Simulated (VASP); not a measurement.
The input files of a VASP run:

File POSCAR:
```
SrO
1
    0.0000000000     2.5800000000     2.5800000000
    2.5800000000     0.0000000000     2.5800000000
    2.5800000000     2.5800000000     0.0000000000
Sr O
1 1
Direct
  0.0000000000   0.0000000000   0.0000000000
  0.5000000000   0.5000000000   0.5000000000
```

INCAR:
```
SYSTEM = SrO
PREC = Accurate
ENCUT = 300
EDIFF = 1E-6
NELM = 100
ALGO = Normal
LREAL = .FALSE.
LASPH = .TRUE.
ISMEAR = 0
SIGMA = 0.05
GGA = PE
LMAXMIX = 4
LWAVE = .FALSE.
LCHARG = .FALSE.
ISIF = 3
IBRION = 2
NSW = 40
EDIFFG = -0.01
```

KPOINTS:
```
Automatic mesh
0
Gamma
7 7 7
0 0 0
```

POTCAR, in this order: Sr_sv O (PBE.64 set). Program: vasp_std.

### Question
Does this input run properly? What does VASP do?

### Answer
There is a fault: ENCUT is too low for a cell relaxation, so Pulay stress biases the volume. The run ends without an error. Against the sound run, the energy per atom (σ→0) drops by 0.189 eV/atom; that is an artefact of the low cutoff, not a more stable cell; the printed pressure is near zero in both, since each relaxation drives it there, and it doesn't reveal the fault, as it isn't corrected for the Pulay stress; the band gap falls by 0.04 eV; the volume decreases by 13 %.

File standard output:
```
...
DAV:  10    -0.115737813341E+02    0.24929E-06   -0.36617E-06   688   0.122E-02
   2 F= -.11573781E+02 E0= -.11573781E+02  d E =0.620142E+00
 trial-energy change:    0.620142  1 .order    0.683130   -1.254785    2.621045
 bond charge predicted
       N       E                     dE             d eps       ncg     rms          rms(c)
DAV:   1    -0.161913960583E+02   -0.46176E+01   -0.90171E+01   552   0.886E+01    0.242E+01
DAV:   2    -0.132454241395E+02    0.29460E+01   -0.12750E+01   632   0.297E+01    0.888E+00
DAV:   3    -0.124713860037E+02    0.77404E+00   -0.15585E+00   748   0.119E+01    0.139E+01
DAV:   4    -0.124001537080E+02    0.71232E-01   -0.19224E-01   768   0.342E+00    0.107E+01
DAV:   5    -0.124172306222E+02   -0.17077E-01   -0.31977E-01   760   0.359E+00    0.379E+00
DAV:   6    -0.124305346530E+02   -0.13304E-01   -0.46853E-02   780   0.133E+00    0.219E-01
DAV:   7    -0.124306820168E+02   -0.14736E-03   -0.37932E-04   592   0.179E-01    0.194E-01
DAV:   8    -0.124306691664E+02    0.12850E-04   -0.30391E-05   616   0.539E-02    0.842E-03
DAV:   9    -0.124306713102E+02   -0.21438E-05   -0.38498E-06   684   0.145E-02    0.582E-03
DAV:  10    -0.124306721306E+02   -0.82048E-06   -0.27841E-07   300   0.399E-03
   3 F= -.12430672E+02 E0= -.12430672E+02  d E =-.236749E+00
 ZBRENT: interpolating
 bond charge predicted
       N       E                     dE             d eps       ncg     rms          rms(c)
DAV:   1    -0.124349363590E+02   -0.42650E-02   -0.77495E-02   604   0.259E+00    0.620E-01
DAV:   2    -0.124320861603E+02    0.28502E-02   -0.94088E-03   536   0.812E-01    0.162E-01
DAV:   3    -0.124315186523E+02    0.56751E-03   -0.14025E-03   768   0.361E-01    0.174E-01
DAV:   4    -0.124314690142E+02    0.49638E-04   -0.45532E-04   748   0.153E-01    0.127E-01
DAV:   5    -0.124315231311E+02   -0.54117E-04   -0.46188E-05   732   0.453E-02    0.284E-02
DAV:   6    -0.124315338139E+02   -0.10683E-04   -0.26164E-05   780   0.344E-02    0.511E-03
DAV:   7    -0.124315340071E+02   -0.19313E-06   -0.42548E-07   312   0.701E-03
   4 F= -.12431534E+02 E0= -.12431534E+02  d E =-.237610E+00
 ZBRENT: interpolating
 bond charge predicted
       N       E                     dE             d eps       ncg     rms          rms(c)
DAV:   1    -0.124320210782E+02   -0.48726E-03   -0.11613E-02   628   0.100E+00    0.239E-01
DAV:   2    -0.124315878165E+02    0.43326E-03   -0.13867E-03   540   0.309E-01    0.634E-02
DAV:   3    -0.124315017072E+02    0.86109E-04   -0.21780E-04   780   0.141E-01    0.702E-02
DAV:   4    -0.124314956264E+02    0.60808E-05   -0.65244E-05   752   0.577E-02    0.506E-02
DAV:   5    -0.124315056953E+02   -0.10069E-04   -0.74453E-06   728   0.178E-02    0.117E-02
DAV:   6    -0.124315083185E+02   -0.26232E-05   -0.37250E-06   696   0.128E-02    0.179E-03
DAV:   7    -0.124315083712E+02   -0.52734E-07   -0.69861E-08   252   0.270E-03
   5 F= -.12431508E+02 E0= -.12431508E+02  d E =-.237585E+00
 ZBRENT: accuracy reached
 bond charge predicted
       N       E                     dE             d eps       ncg     rms          rms(c)
DAV:   1    -0.124326655677E+02   -0.11572E-02   -0.27330E-02   604   0.154E+00    0.364E-01
DAV:   2    -0.124316704053E+02    0.99516E-03   -0.33316E-03   536   0.483E-01    0.971E-02
DAV:   3    -0.124314743838E+02    0.19602E-03   -0.49780E-04   760   0.215E-01    0.110E-01
DAV:   4    -0.124314529861E+02    0.21398E-04   -0.15586E-04   744   0.894E-02    0.798E-02
DAV:   5    -0.124314644950E+02   -0.11509E-04   -0.16976E-05   736   0.270E-02    0.202E-02
DAV:   6    -0.124314644983E+02   -0.33092E-08   -0.99943E-06   744   0.206E-02
   6 F= -.12431464E+02 E0= -.12431464E+02  d E =0.438729E-04
 trial-energy change:    0.000044  1 .order    0.000043   -0.000196    0.000281
 bond charge predicted
       N       E                     dE             d eps       ncg     rms          rms(c)
DAV:   1    -0.124319647443E+02   -0.50025E-03   -0.94908E-03   612   0.908E-01    0.216E-01
DAV:   2    -0.124316124995E+02    0.35224E-03   -0.11545E-03   540   0.285E-01    0.568E-02
DAV:   3    -0.124315418007E+02    0.70699E-04   -0.17281E-04   772   0.127E-01    0.628E-02
DAV:   4    -0.124315368300E+02    0.49708E-05   -0.55086E-05   752   0.531E-02    0.458E-02
DAV:   5    -0.124315453609E+02   -0.85309E-05   -0.58009E-06   736   0.159E-02    0.107E-02
DAV:   6    -0.124315476978E+02   -0.23369E-05   -0.32530E-06   640   0.121E-02    0.161E-03
DAV:   7    -0.124315477798E+02   -0.81974E-07   -0.95314E-08   264   0.258E-03
   7 F= -.12431548E+02 E0= -.12431548E+02  d E =-.394085E-04
 reached required accuracy - stopping structural energy minimisation
```

OUTCAR:
```
------------------------ aborting loop because EDIFF is reached ----------------------------------------
  FORCE on cell =-STRESS in cart. coord.  units (eV):
  Direction    XX          YY          ZZ          XY          YZ          ZX
  --------------------------------------------------------------------------------------
  Total        0.0000542      0.0000542      0.0000542     -0.0000000     -0.0000000      0.0000000
  in kB        0.0028319      0.0028319      0.0028319     -0.0000000     -0.0000000      0.0000000
  external PRESSURE =       0.0028319 kB  Pullay stress =       0.0000000 kB
  volume of cell :       30.68
      direct lattice vectors                 reciprocal lattice vectors
    -0.000000000  2.484789688  2.484789688    -0.201224274  0.201224274  0.201224274
     2.484789688 -0.000000000  2.484789688     0.201224274 -0.201224274  0.201224274
     2.484789688  2.484789688  0.000000000     0.201224274  0.201224274 -0.201224274
  FREE ENERGIE OF THE ION-ELECTRON SYSTEM (eV)
  ---------------------------------------------------
  free  energy   TOTEN  =       -12.4315477798 eV

  energy  without entropy=      -12.4315477798  energy(sigma->0) =      -12.43154778

 reached required accuracy - stopping structural energy minimisation
```
(Selected blocks of OUTCAR.)

To mend it, set ENCUT = 520.

The mended run (PBE GGA, plane waves, VASP's PBE PAW potentials (set 64)) converges, and its OSZICAR ends with
```
   3 F= -.12054464E+02 E0= -.12054464E+02  d E =-.646516E-02
```

The compound is SrO in the rock salt structure.
